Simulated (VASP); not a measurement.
# BeAu (Fm-3m) in VASP: further runs

BeAu is run at these levels: PBE; tasks: single point, relaxation of cell and atoms.

Everything below comes from runs of VASP 6.6.1. Logs are shortened: lines on timing, memory, paths and dates and some standing lists are left out, and cuts for length are marked.

## (1) The cell of the first run

Symmetry: Fm-3m, No. 225, cubic system. The conventional cell has a = 4.855 Å, b = 4.855 Å, c = 4.855 Å, α = 90.00°, β = 90.00°, γ = 90.00°. Within 3.2 Å of Be (site symmetry m-3m) lie 6 Au at 2.43 Å. Au (site symmetry m-3m) has 6 Be at 2.43 Å within 3.2 Å.

The cell was built from a structure type or drawn by symmetry, and may not be a known phase.

## (2) Single point, PBE

File INCAR:

```
SYSTEM = BeAu
PREC = Accurate
ENCUT = 520
EDIFF = 1E-7
ISMEAR = 0
SIGMA = 0.1
LREAL = .False.
LASPH = .True.
NELM = 100
ALGO = Normal
ISIF = 2
LWAVE = .False.
LCHARG = .False.
GGA = PE
NBANDS = 14
```

File KPOINTS:

```
regular mesh
0
Gamma
  20 20 20
  0 0 0
```

File POSCAR:

```
BeAu
1.0
    0.0000000000      2.4275531071      2.4275531071
    2.4275531071      0.0000000000      2.4275531071
    2.4275531071      2.4275531071      0.0000000000
Be Au
1 1
Direct
    0.0000000000      0.0000000000      0.0000000000
    0.5000000000      0.5000000000      0.5000000000
```

Potentials or basis: VASP PAW PBE potentials, release 64 (Be, Au).

Run with:

```
> cat potpaw_PBE.64/Be/POTCAR potpaw_PBE.64/Au/POTCAR > POTCAR
> mpirun -np 1 vasp_std > vasp.out
```

OUTCAR:

```text
SYSTEM = BeAu
   PREC = Accurate
   ENCUT = 520
   EDIFF = 1E-7
   ISMEAR = 0
   LREAL = .False.
   LASPH = .True.
   NELM = 100
   ISIF = 2
   GGA = PE

 ion  position               nearest neighbor table
   1  0.000  0.000  0.000-   2 2.43   2 2.43   2 2.43   2 2.43   2 2.43   2 2.43
   2  0.500  0.500  0.500-   1 2.43   1 2.43   1 2.43   1 2.43   1 2.43   1 2.43

  LATTYP: Found a face centered cubic cell.
 ALAT       =     4.8551062142

  Lattice vectors:

 A1 = (   0.0000000000,   2.4275531071,   2.4275531071)
 A2 = (   2.4275531071,   0.0000000000,   2.4275531071)
 A3 = (   2.4275531071,   2.4275531071,   0.0000000000)

Analysis of symmetry for initial positions (statically):
=====================================================================
 Subroutine PRICEL returns:
 Original cell was already a primitive cell.

 Routine SETGRP: Setting up the symmetry group for a
 face centered cubic supercell.

 Subroutine GETGRP returns: Found 48 space group operations
 (whereof 48 operations were pure point group operations)
 out of a pool of 48 trial point group operations.

The static configuration has the point symmetry O_h .

Analysis of symmetry for dynamics (positions and initial velocities):
=====================================================================
 Subroutine PRICEL returns:
 Original cell was already a primitive cell.

 Routine SETGRP: Setting up the symmetry group for a
 face centered cubic supercell.

 Subroutine GETGRP returns: Found 48 space group operations
 (whereof 48 operations were pure point group operations)
 out of a pool of 48 trial point group operations.

The dynamic configuration has the point symmetry O_h .

 Subroutine INISYM returns: Found 48 space group operations
 (whereof 48 operations are pure point group operations),
 and found     1 'primitive' translations

----------------------------------------------------------------------------------------

                                     Primitive cell

  volume of cell :      28.6112

  direct lattice vectors                    reciprocal lattice vectors
     0.000000000  2.427553107  2.427553107    -0.205968717  0.205968717  0.205968717
     2.427553107  0.000000000  2.427553107     0.205968717 -0.205968717  0.205968717
     2.427553107  2.427553107  0.000000000     0.205968717  0.205968717 -0.205968717

  length of vectors
     3.433078527  3.433078527  3.433078527     0.356748283  0.356748283  0.356748283

  position of ions in fractional coordinates (direct lattice)
     0.000000000  0.000000000  0.000000000
     0.500000000  0.500000000  0.500000000

  ion indices of the primitive-cell ions
   primitive index   ion index
                 1           1
                 2           2

----------------------------------------------------------------------------------------

 KPOINTS: regular mesh

Automatic generation of k-mesh.
 Grid dimensions read from file:
 generate k-points for:   20   20   20

 Generating k-lattice:

  Cartesian coordinates                     Fractional coordinates (reciprocal lattice)
    -0.010298436  0.010298436  0.010298436     0.050000000  0.000000000  0.000000000
     0.010298436 -0.010298436  0.010298436     0.000000000  0.050000000  0.000000000
     0.010298436  0.010298436 -0.010298436     0.000000000  0.000000000  0.050000000

  Length of vectors
     0.017837414  0.017837414  0.017837414

  Shift w.r.t. Gamma in fractional coordinates (k-lattice)
     0.000000000  0.000000000  0.000000000

 Subroutine IBZKPT returns following result:
 ===========================================

 Found    256 irreducible k-points:

 Following reciprocal coordinates:
            Coordinates               Weight
  0.000000  0.000000  0.000000      1.000000
  0.050000  0.000000  0.000000      8.000000
  0.100000  0.000000  0.000000      8.000000
  0.150000  0.000000  0.000000      8.000000
  0.200000  0.000000  0.000000      8.000000
  0.250000  0.000000  0.000000      8.000000
[... 16 lines left out ...]
 -0.400000  0.050000  0.000000     24.000000
 -0.350000  0.050000  0.000000     24.000000
 [... further k-points ...]
   k-points           NKPTS =    256   k-points in BZ     NKDIM =    256   number of bands    NBANDS=     14
   number of dos      NEDOS =    301   number of ions     NIONS =      2
   total plane-waves  NPLWV =  21952
   dimension x,y,z NGX =    28 NGY =   28 NGZ =   28
   dimension x,y,z NGXF=    56 NGYF=   56 NGZF=   56
   ions per type =               1   1
   NGX,Y,Z   is equivalent  to a cutoff of  13.56, 13.56, 13.56 a.u.
   NGXF,Y,Z  is equivalent  to a cutoff of  27.12, 27.12, 27.12 a.u.
 SYSTEM =  BeAu
   PREC   = accura    normal or accurate (medium, high low for compatibility)
   ISTART =      0    job   : 0-new  1-cont  2-samecut
   ICHARG =      2    charge: 1-file 2-atom 10-const
   ISPIN  =      1    spin polarized calculation?
   LNONCOLLINEAR =      F non collinear calculations
   LSORBIT =      F    spin-orbit coupling
   LASPH  =      T    aspherical Exc in radial PAW
   ENCUT  =  520.0 eV  38.22 Ry    6.18 a.u.   6.38  6.38  6.38*2*pi/ulx,y,z
   NELM   =    100;   NELMIN=  2; NELMDL= -5     # of ELM steps
   EDIFF  = 0.1E-06   stopping-criterion for ELM
   LREAL  =      F    real-space projection
   EDIFFG = 0.1E-05   stopping-criterion for IOM
   NSW    =      0    number of steps for IOM
   IBRION =     -1    ionic relax: 0-MD 1-quasi-New 2-CG
   NFREE  =      0    steps in history (QN), initial steepest desc. (CG)
   ISIF   =      2    stress and relaxation
   ISYM   =      2    0-nonsym 1-usesym 2-fastsym
   POTIM  = 0.5000    time-step for ionic-motion
   TEBEG  =    0.0;   TEEND  =   0.0 temperature during run
   PSTRESS=    0.0 pullay stress
   NELECT =      13.0000    total number of electrons
   NUPDOWN=      -1.0000    fix difference up-down
   EMIN   =  10.00;   EMAX   =-10.00  energy-range for DOS
   EFERMI =   0.00;   METHOD = LEGACY
   ISMEAR =     0;   SIGMA  =   0.10  broadening in eV -4-tet -1-fermi 0-gaus
   EFERMI_NEDOS =   21; number of points for ismear=-14 and -15
   IALGO  =     38    algorithm
   IMIX   =      4    mixing-type and parameters
     AMIX     =   0.40;   BMIX     =  1.00
     AMIX_MAG =   1.60;   BMIX_MAG =  1.00
  volume/ion in A,a.u.               =      14.31        96.54
  Fermi-wavevector in a.u.,A,eV,Ry     =   1.258570  2.378352 21.551591  1.583997
  Thomas-Fermi vector in A             =   2.392173
   LORBIT       =      0    0 simple, 1 ext, 2 COOP (PROOUT), +10 PAW based schemes
   GGA     = PE    functional components
   LHFCALC =     F    Hartree Fock is set to
   AEXX    =    0.0000 exact exchange contribution
   IVDW    =     0    specifies the selected vdW correction
   LEPSILON=     F    determine dielectric tensor
   LRPA    =     F    only Hartree local field effects (RPA)
 non-spin polarized calculation
 Gauss-broadening in eV      SIGMA  =   0.10
  energy-cutoff  :      520.00
  volume of cell :       28.61
 maximum number of plane-waves:       785
 NGX is ok and might be reduce to    28
   NGX = 13   NGY = 13   NGZ = 13

 number of electron      13.0000002 magnetization

 Free energy of the ion-electron system (eV)
  ---------------------------------------------------
  ext. energy  EPLUGINS =         0.00000000
  ---------------------------------------------------
  free energy    TOTEN  =        -6.79946515 eV

  energy without entropy =       -6.79682712  energy(sigma->0) =       -6.79814613

 E-fermi :   7.4943     XC(G=0): -11.3326

 val. band max:        7.4899074873   @ k =  -0.3000   0.1500   0.0500
 cond. band min:       7.5304773406   @ k =   0.5000   0.4500   0.0500
 fundamental gap:      0.0405698533
 Fermi energy:         7.4943030150

 k-point     1 :       0.0000    0.0000    0.0000
  band No.  band energies     occupation
      1      -2.2739      2.00000
      2       2.4334      2.00000
      3       2.4334      2.00000
      4       2.4334      2.00000
      5       2.7215      2.00000
      6       2.7215      2.00000
      7      12.3464      0.00000
      8      12.3464      0.00000
      9      12.3464      0.00000
     10      18.7774      0.00000
     11      22.2708      0.00000
     12      23.2611      0.00000
     13      23.2611      0.00000
     14      23.2611      0.00000

 k-point     2 :       0.0500    0.0000    0.0000
  band No.  band energies     occupation
      1      -2.2226      2.00000
      2       2.4169      2.00000
      3       2.4459      2.00000
      4       2.4459      2.00000
      5       2.7040      2.00000
      6       2.7040      2.00000
      7      12.2337      0.00000
      8      12.4091      0.00000
      9      12.4091      0.00000
     10      18.7481      0.00000
     11      22.2652      0.00000
     12      22.7457      0.00000
     13      23.0195      0.00000
     14      23.0195      0.00000

 k-point     3 :       0.1000    0.0000    0.0000
  band No.  band energies     occupation
      1      -2.0704      2.00000
      2       2.3712      2.00000
      3       2.4612      2.00000
      4       2.4612      2.00000
      5       2.6761      2.00000
      6       2.6761      2.00000
      7      11.8955      0.00000
      8      12.5915      0.00000
      9      12.5915      0.00000
     10      18.6242      0.00000
     11      21.9348      0.00000
     12      22.3881      0.00000
     13      22.3881      0.00000
     14      22.4306      0.00000
[... 324 lines left out ...]
 k-point    23 :      -0.4000    0.0500    0.0000
  band No.  band energies     occupation
      1       0.1384      2.00000
      2       1.7713      2.00000
      3       1.7815      2.00000
      4       2.7984      2.00000
      5       3.3888      2.00000
      6       3.5916      2.00000
      7       6.2674      2.00000
      8      14.2560      0.00000
      9      15.5028      0.00000
     10      16.6381      0.00000
     11      17.0399      0.00000
     12      17.7232      0.00000
     13      21.8444      0.00000
     14      24.4829      0.00000

 k-point    24 :      -0.3500    0.0500    0.0000
  band No.  band energies     occupation
      1      -0.1183      2.00000
      2       1.8509      2.00000
      3       1.8631      2.00000
      4       2.4583      2.00000
      5       3.2621      2.00000
      6       3.4397      2.00000
      7       7.2701      1.99848
      8      13.8588      0.00000
      9      15.2684      0.00000
     10      16.8148      0.00000
     11      17.5286      0.00000
     12      18.1929      0.00000
     13      21.8772      0.00000
     14      24.0137      0.00000

 [... further k-points ...]

------------------------ aborting loop because EDIFF is reached ----------------------------------------

  FORCE on cell =-STRESS in cart. coord.  units (eV):
  Direction    XX          YY          ZZ          XY          YZ          ZX
  --------------------------------------------------------------------------------------
  -------------------------------------------------------------------------------------
  Total       -0.0271399     -0.0271399     -0.0271399      0.0000000      0.0000000     -0.0000000
  in kB       -1.5197883     -1.5197883     -1.5197883      0.0000000      0.0000000     -0.0000000
  external PRESSURE =      -1.5197883 kB  Pullay stress =       0.0000000 kB

 VOLUME and BASIS-vectors are now :
 -----------------------------------------------------------------------------
  energy-cutoff  :      520.00
  volume of cell :       28.61
      direct lattice vectors                 reciprocal lattice vectors
     0.000000000  2.427553107  2.427553107    -0.205968717  0.205968717  0.205968717
     2.427553107  0.000000000  2.427553107     0.205968717 -0.205968717  0.205968717
     2.427553107  2.427553107  0.000000000     0.205968717  0.205968717 -0.205968717

 POSITION                                       TOTAL-FORCE (eV/Angst)
 -----------------------------------------------------------------------------------
      0.00000      0.00000      0.00000        -0.000000     -0.000000     -0.000000
      2.42755      2.42755      2.42755         0.000000      0.000000      0.000000
 -----------------------------------------------------------------------------------
    total drift:                                0.000000      0.000000      0.000000

  FREE ENERGIE OF THE ION-ELECTRON SYSTEM (eV)
  ---------------------------------------------------
  free  energy   TOTEN  =        -6.7994651503 eV

  energy  without entropy=       -6.7968271153  energy(sigma->0) =       -6.79814613
```

Run time: 2.1 min. Hardware: 1 thread of AMD EPYC 7R43 (Zen 3), shared host; peak memory 0.21 GiB.

Results:

- Free energy: -6.7995 eV
- Pressure: -0.2 GPa
- Band gap on the k mesh: zero (an odd number of electrons rules out a gap without spin polarisation)

Levels at points of the mesh, in eV from the Fermi level:
```tsv
k point	band 4	band 5	band 6	band 7	band 8	band 9
(0.00, 0.00, 0.00)	-5.06	-4.77	-4.77	4.85	4.85	4.85
(0.50, 0.00, 0.00)	-3.99	-3.99	-3.96	-2.27	8.10	8.10
(0.50, 0.50, 0.00)	-3.70	-3.70	-3.05	-0.55	1.44	1.44
```

Caveat: spin-orbit coupling is left out, which moves the levels of the heavy elements.

## (3) Relaxation of cell and atoms, PBE

This run uses another cell than the first one, of 14.34 Å³/atom.

File INCAR:

```
PREC = Accurate ; ENCUT = 600
EDIFF = 1E-6 ; ISMEAR = 0
SIGMA = 0.1 ; LREAL = F
LASPH = T ; NELM = 100
ALGO = Normal ; ISIF = 3
LWAVE = F ; LCHARG = F
GGA = PE ; IBRION = 2
NSW = 100 ; EDIFFG = -0.01
```

File KPOINTS:

```
Automatic mesh
0
Gamma
  20 20 20
```

File POSCAR:

```
BeAu
1.0
    0.0000000000      2.4292276731      2.4292276731
    2.4292276731      0.0000000000      2.4292276731
    2.4292276731      2.4292276731      0.0000000000
Be Au
1 1
Direct
    0.0000000000      0.0000000000      0.0000000000
    0.5000000000      0.5000000000      0.5000000000
```

Potentials or basis: VASP PAW PBE potentials, release 64 (Be, Au).

Run with:

```
> cat potpaw_PBE.64/Be/POTCAR potpaw_PBE.64/Au/POTCAR > POTCAR
> mpirun -np 1 vasp_std > vasp.out
```

OUTCAR:

```text
PREC = Accurate
   ENCUT = 600
   EDIFF = 1E-6
   ISMEAR = 0
   LREAL = F
   LASPH = T
   NELM = 100
   ISIF = 3
   GGA = PE
   IBRION = 2
   NSW = 100
   EDIFFG = -0.01

 ion  position               nearest neighbor table
   1  0.000  0.000  0.000-   2 2.43   2 2.43   2 2.43   2 2.43   2 2.43   2 2.43
   2  0.500  0.500  0.500-   1 2.43   1 2.43   1 2.43   1 2.43   1 2.43   1 2.43

  LATTYP: Found a face centered cubic cell.
 ALAT       =     4.8584553462

  Lattice vectors:

 A1 = (   0.0000000000,   2.4292276731,   2.4292276731)
 A2 = (   2.4292276731,   0.0000000000,   2.4292276731)
 A3 = (   2.4292276731,   2.4292276731,   0.0000000000)

Analysis of symmetry for initial positions (statically):
=====================================================================
 Subroutine PRICEL returns:
 Original cell was already a primitive cell.

 Routine SETGRP: Setting up the symmetry group for a
 face centered cubic supercell.

 Subroutine GETGRP returns: Found 48 space group operations
 (whereof 48 operations were pure point group operations)
 out of a pool of 48 trial point group operations.

The static configuration has the point symmetry O_h .

[... 211 lines left out ...]
 fundamental gap:      0.0410915464
 Fermi energy:         7.5217735734

 k-point     1 :       0.0000    0.0000    0.0000
  band No.  band energies     occupation
      1      -2.2645      2.00000
      2       2.4509      2.00000
      3       2.4509      2.00000
      4       2.4509      2.00000
      5       2.7407      2.00000
      6       2.7407      2.00000
      7      12.3756      0.00000
      8      12.3756      0.00000
      9      12.3756      0.00000
     10      18.8046      0.00000
[... 287 lines left out ...]
 k-point    24 :      -0.3500    0.0500    0.0000
  band No.  band energies     occupation
      1      -0.1069      2.00000
      2       1.8668      2.00000
      3       1.8791      2.00000
      4       2.4757      2.00000
      5       3.2830      2.00000
      6       3.4613      2.00000
      7       7.2986      1.99840
      8      13.8948      0.00000
      9      15.3073      0.00000
     10      16.8478      0.00000

 [... further k-points ...]
[... 5 lines left out ...]
  --------------------------------------------------------------------------------------
  -------------------------------------------------------------------------------------
  Total        0.0199431      0.0199431      0.0199431     -0.0000000     -0.0000000      0.0000000
  in kB        1.1191720      1.1191720      1.1191720     -0.0000000     -0.0000000      0.0000000
  external PRESSURE =       1.1191720 kB  Pullay stress =       0.0000000 kB

 VOLUME and BASIS-vectors are now :
 -----------------------------------------------------------------------------
  energy-cutoff  :      600.00
  volume of cell :       28.55
      direct lattice vectors                 reciprocal lattice vectors
    -0.000000000  2.425822696  2.425822696    -0.206115641  0.206115641  0.206115641
     2.425822696  0.000000000  2.425822696     0.206115641 -0.206115641  0.206115641
     2.425822696  2.425822696  0.000000000     0.206115641  0.206115641 -0.206115641

 POSITION                                       TOTAL-FORCE (eV/Angst)
 -----------------------------------------------------------------------------------
      2.42582      4.85165      2.42582        -0.000000      0.000000      0.000000
      2.42582      2.42582      2.42582         0.000000     -0.000000     -0.000000
 -----------------------------------------------------------------------------------
    total drift:                                0.000000      0.000000      0.000000

  FREE ENERGIE OF THE ION-ELECTRON SYSTEM (eV)
  ---------------------------------------------------
  free  energy   TOTEN  =        -6.7993410796 eV

  energy  without entropy=       -6.7967111832  energy(sigma->0) =       -6.79802613

 reached required accuracy - stopping structural energy minimisation
```

CONTCAR:

```text
BeAu
   1.00000000000000
    -0.0000000000000000    2.4258226955676365    2.4258226955676365
     2.4258226955676365    0.0000000000000000    2.4258226955676365
     2.4258226955676365    2.4258226955676365    0.0000000000000000
  Be              Au
     1     1
Direct
     1.0000000000000000    0.0000000000000000    1.0000000000000000
     0.5000000000000000    0.5000000000000000    0.5000000000000000

  0.00000000E+00  0.00000000E+00  0.00000000E+00
  0.00000000E+00  0.00000000E+00  0.00000000E+00
```

It took 2.2 min on 1 thread of AMD EPYC 7R43 (Zen 3), shared host; peak memory 0.22 GiB.

What came out:

```
Free energy                           : -6.7993 eV
Relaxed volume                        : 14.28 Å³/atom
Relaxed cell                          : a = 3.431 Å, b = 3.431 Å, c = 3.431 Å, α = 60.00°, β = 60.00°, γ = 60.00°
Space group after relaxing (to 0.1 Å) : Fm-3m (No. 225)
Energy gained by relaxing             : 0.0 meV/atom
Ionic steps                           : 2
Pressure after relaxing               : 0.1 GPa
Band gap on the k mesh                : zero (an odd number of electrons rules out a gap without spin polarisation)
```

Final structure:
```
Be Au
1.0
     0.00000    2.42582    2.42582
     2.42582    0.00000    2.42582
     2.42582    2.42582    0.00000
Be Au
1 1
Direct
  0.00000 0.00000 0.00000
  0.50000 0.50000 0.50000
```

Caveat: spin-orbit coupling is left out, which moves the levels of the heavy elements.

(Continued in part 2 of 2.)
